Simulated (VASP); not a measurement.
# SiC2F: single point with PBE

SiC2F:

```
Si C F
1.0
     3.77234    0.00000    0.00000
    -1.88617    3.26694    0.00000
     0.00000    0.00000    3.96096
Si C F
1 2 1
Direct
  0.00000 0.00000 0.50000
  0.33333 0.66667 0.00000
  0.66667 0.33333 0.00000
  0.00000 0.00000 0.00000
```

The cell was built by a generator and needn't be a form met in nature.

The cell isn't the ideal one: species swapped into the Na2LiN type (P6/mmm, No. 191).

| Item | Value |
| --- | --- |
| Program | VASP 6.6.1 |
| Task | single point |
| Functional | PBE |
| Potentials or basis | VASP PAW PBE potentials, release 64 (Si, C, F) |
| Cutoff | 520 eV |
| k mesh | 6 × 6 × 4 |
| Occupations | gaussian, width 0.1 eV |
| Spin | no spin polarisation |

```json
{"Pressure": "-2.4 GPa", "Band gap on the k mesh": "none (metal or under the smearing width)"}
```

Stress tensor (GPa, compression positive):
```
-1.86  0.00  0.00
 0.00 -1.86  0.00
 0.00  0.00 -3.39
```

Levels at points of the mesh, in eV from the Fermi level:
```tsv
k point	band 5	band 6	band 7	band 8	band 9	band 10	band 11	band 12	band 13	band 14
(0.00, 0.00, 0.00)	-6.88	-5.37	-4.56	-2.41	-2.41	-1.43	2.51	3.08	3.08	5.79
(0.50, 0.00, 0.00)	-7.80	-4.71	-3.79	-1.20	-0.55	0.18	0.70	0.95	3.17	4.26
(0.00, 0.00, 0.50)	-6.76	-4.42	-4.15	-2.23	-2.23	1.03	1.94	2.64	2.64	4.43
(0.50, 0.00, 0.50)	-7.64	-4.18	-3.73	-2.37	-0.34	0.41	0.57	1.38	4.23	4.30
```

It took 7 s on 1 thread of Intel(R) Xeon(R) 6975P-C (Granite Rapids) (shared host), peak memory 0.15 GiB.

Caveat: the k mesh is coarse (spacing up to 0.40 Å⁻¹), so the values aren't converged; an odd number of electrons without spin polarisation forces a metal; a magnetic or distorted state may lie lower.
